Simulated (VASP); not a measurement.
Output of a VASP run:

File OSZICAR:
```
       N       E                     dE             d eps       ncg     rms          rms(c)
DAV:   1     0.145501814130E+03    0.14550E+03   -0.10488E+04   560   0.146E+03
DAV:   2     0.185799056254E+01   -0.14364E+03   -0.14174E+03   596   0.363E+02
DAV:   3    -0.100862263396E+02   -0.11944E+02   -0.11896E+02   710   0.101E+02
DAV:   4    -0.103094311365E+02   -0.22320E+00   -0.22300E+00   650   0.152E+01
DAV:   5    -0.103142217424E+02   -0.47906E-02   -0.47905E-02   738   0.218E+00    0.415E+00
DAV:   6    -0.945308196688E+01    0.86114E+00   -0.18726E+00   582   0.605E+00    0.351E+00
DAV:   7    -0.940538978806E+01    0.47692E-01   -0.28164E-01   614   0.272E+00    0.230E+00
DAV:   8    -0.942861713925E+01   -0.23227E-01   -0.32061E-02   560   0.156E+00    0.706E-01
DAV:   9    -0.942872549181E+01   -0.10835E-03   -0.10436E-03   752   0.286E-01    0.469E-01
DAV:  10    -0.943285179761E+01   -0.41263E-02   -0.73154E-03   560   0.501E-01    0.908E-02
DAV:  11    -0.943335337217E+01   -0.50157E-03   -0.98490E-04   590   0.181E-01    0.207E-02
DAV:  12    -0.943340031642E+01   -0.46944E-04   -0.21569E-04   590   0.826E-02    0.142E-02
DAV:  13    -0.943340766585E+01   -0.73494E-05   -0.33745E-05   602   0.367E-02    0.109E-02
DAV:  14    -0.943340839963E+01   -0.73377E-06   -0.25215E-06   638   0.108E-02    0.419E-03
DAV:  15    -0.943340869312E+01   -0.29350E-06   -0.18729E-06   596   0.559E-03    0.931E-04
DAV:  16    -0.943340877014E+01   -0.77019E-07   -0.61696E-08   478   0.171E-03
   1 F= -.94334088E+01 E0= -.94334088E+01  d E =0.000000E+00
```

OUTCAR:
```
------------------------ aborting loop because EDIFF is reached ----------------------------------------
  FORCE on cell =-STRESS in cart. coord.  units (eV):
  Direction    XX          YY          ZZ          XY          YZ          ZX
  --------------------------------------------------------------------------------------
  Total       -0.0055379     -0.0055379     -0.0055379     -0.0000000      0.0000000      0.0000000
  in kB       -0.1191576     -0.1191576     -0.1191576     -0.0000000      0.0000000      0.0000000
  external PRESSURE =      -0.1191576 kB  Pullay stress =       0.0000000 kB
  volume of cell :       74.46
      direct lattice vectors                 reciprocal lattice vectors
     0.000000000  3.339141340  3.339141340    -0.149739094  0.149739094  0.149739094
     3.339141340  0.000000000  3.339141340     0.149739094 -0.149739094  0.149739094
     3.339141340  3.339141340  0.000000000     0.149739094  0.149739094 -0.149739094
 POSITION                                       TOTAL-FORCE (eV/Angst)
 -----------------------------------------------------------------------------------
      1.66957      1.66957      1.66957         0.000000      0.000000      0.000000
      5.00871      5.00871      5.00871        -0.000000     -0.000000     -0.000000
      0.00000      0.00000      0.00000        -0.000000     -0.000000     -0.000000
 -----------------------------------------------------------------------------------
    total drift:                                0.000000      0.000000      0.000000
  FREE ENERGIE OF THE ION-ELECTRON SYSTEM (eV)
  ---------------------------------------------------
  free  energy   TOTEN  =        -9.4334087701 eV

  energy  without entropy=       -9.4334087701  energy(sigma->0) =       -9.43340877

 total charge

# of ion       s       p       d       tot
------------------------------------------
    1        0.059   5.982   0.000   6.040
    2        0.059   5.982   0.000   6.040
    3        1.312   2.431   0.000   3.743
--------------------------------------------------
tot          1.429  14.394   0.000  15.823

 Electric field gradients after diagonalization (V/A^2)
 (convention: |V_zz| > |V_xx| > |V_yy|)
----------------------------------------------------------------------
 ion       V_xx      V_yy      V_zz     asymmetry (V_yy - V_xx)/ V_zz
----------------------------------------------------------------------
   1       0.000     0.000    -0.001       0.000
   2       0.000     0.000    -0.001       0.000
   3       0.000     0.000    -0.001       0.000
```
(Selected blocks of OUTCAR.)

### POSCAR
```
Na2S
1
    0.0000000000     3.3391413405     3.3391413405
    3.3391413405     0.0000000000     3.3391413405
    3.3391413405     3.3391413405     0.0000000000
Na S
2 1
Direct
  0.2500000000   0.2500000000   0.2500000000
  0.7500000000   0.7500000000   0.7500000000
  0.0000000000   0.0000000000   0.0000000000
```

Reconstruct the remaining input files.

One answer among several that fit: the input of the run itself, RPBE GGA, plane waves, VASP's PBE PAW potentials (set 64).

### INCAR
```
NELM = 100   ! most electronic steps
LREAL = .FALSE.
ENCUT = 520   ! plane-wave cut-off (eV)
EDIFF = 1E-7   ! SCF stop (eV)
LWAVE = .FALSE.
SYSTEM = Na2S
ISIF = 2   ! forces and stress, cell fixed
ISMEAR = -5   ! tetrahedra, Bloechl
LASPH = .TRUE.   ! aspherical one-centre terms
LCHARG = .TRUE.
ALGO = Normal   ! blocked Davidson
LORBIT = 11   ! lm-projected
PREC = Accurate
LEFG = .TRUE.
GGA = RP
NEDOS = 601   ! DOS grid
```

### KPOINTS
```
Automatic mesh
0
Gamma
7 7 7
0 0 0
```

POTCAR, in this order: Na_pv S (PBE.64 set). Program: vasp_std.

The compound is Na2S in the antifluorite structure. It was relaxed first, which changed the volume by +6 %.
